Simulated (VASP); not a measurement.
# Settings for BNH₃F₃: constrained molecular dynamics

BNH₃F₃, molecule in box, 8 atoms in the cell. PBE, constrained or biased molecular dynamics; PAW potentials N, B, F, H (PBE set). VASP 6.6.1.

Wanted: energy drift within 1 meV/atom/ps; energy fluctuation within 1 meV/atom.

Held coordinates: all bonds to hydrogen; Force field (from an earlier run): trained on the fly.

POSCAR:
```
BH3NF3
   1.00000000000000
     9.0000000000000000    0.0000000000000000    0.0000000000000000
     0.0000000000000000    8.5000000000000000    0.0000000000000000
     0.0000000000000000    0.0000000000000000    9.5000000000000000
  N               B               F               H
     1     1     3     3
Direct
     0.4326278327904649    0.4066347007392713    0.5408625189985277
     0.5437952494550639    0.5512021787164839    0.4823848388414492
     0.6800408744657065    0.5222158841793292    0.5455053639357678
     0.5444800455334283    0.5332357515341624    0.3373115588150193
     0.4760792524674410    0.6889405220741674    0.5276797386841283
     0.3272072193213193    0.4204644991468645    0.5014471367968800
     0.4270868585620128    0.4086448907523305    0.6487162261643504
     0.4718938074045587    0.2985556928573879    0.5100926177638719
```

## Time step (fs)

| Time step (fs) | Energy drift (meV/atom/ps) | Energy fluctuation (meV/atom) | Time (s) |
|---|---|---|---|
| 4 | 0.0 | 0.9 | 1.7 |
| 3 | 0.1 | 0.5 | 2.1 |
| 2 | 0.0 | 0.2 | 2.8 |
| 1.5 | 0.0 | 0.1 | 3.4 |
| 1 | 0.0 | 0.0 | 4.8 |
| 0.5 (reference) | 0.0 | 0.0 | 8.1 |

Chosen: 3, the loosest value from which every tighter one stays within half of the tolerance.

## All choices together

| Input | Energy drift (meV/atom/ps) | Energy fluctuation (meV/atom) | Time (s) |
|---|---|---|---|
| no constraints at a long step (naive) | no result | no result | 0.7 |
| chosen settings | 0.1 | 0.5 | 2.1 |
| reference settings throughout | 0.0 | 0.0 | 8.1 |

The tolerance is met.

## The input

INCAR:
```
ANDERSEN_PROB= 0.0          
ENCUT    = 400            # plane-wave cutoff, eV
IBRION   = 0              # ionic algorithm
ISIF     = 2              # what is computed and relaxed
ISMEAR   = 0              # smearing method
ISYM     = 0            
LCHARG   = F              # write CHGCAR
LWAVE    = F              # write WAVECAR
MDALGO   = 1            
ML_LMLFF = T            
ML_MODE  = run          
ML_OUTBLOCK= 10           
NSW      = 3330           # ionic steps
NWRITE   = 0            
POTIM    = 3.0            # step
PREC     = Normal         # precision mode
RANDOM_SEED= 243440 0 0   
SHAKETOL = 1E-6         
SIGMA    = 0.05           # smearing width, eV
TEBEG    = 300           
```

KPOINTS:
```
k-points
0
Gamma
  1 1 1
```

ICONST:
```
R 1 8 0
R 1 6 0
R 1 7 0
```

Commands:
```
cat potpaw_PBE.64/N/POTCAR potpaw_PBE.64/B/POTCAR potpaw_PBE.64/F/POTCAR potpaw_PBE.64/H/POTCAR > POTCAR
cp ../ML_FF ML_FF
cp ../POSCAR.min POSCAR
mpirun -np 4 vasp_gam > vasp.out
```

Limits: ML_FF is the force field of an earlier training run on this subject; POSCAR.min is its relaxed minimum; no thermostat acts, so the chosen run averages 178 K and not 300 K; forces come from a force field fitted to DFT on this subject alone.

The chosen input took VASP 6.6.1 2.1 s on 4 cores (AMD EPYC 9R45 (Zen 5)), a shared host.

## An input that fails: atom out of range

VASP's message: Error reading ICONST (item 1): invalid definition of coordinate.
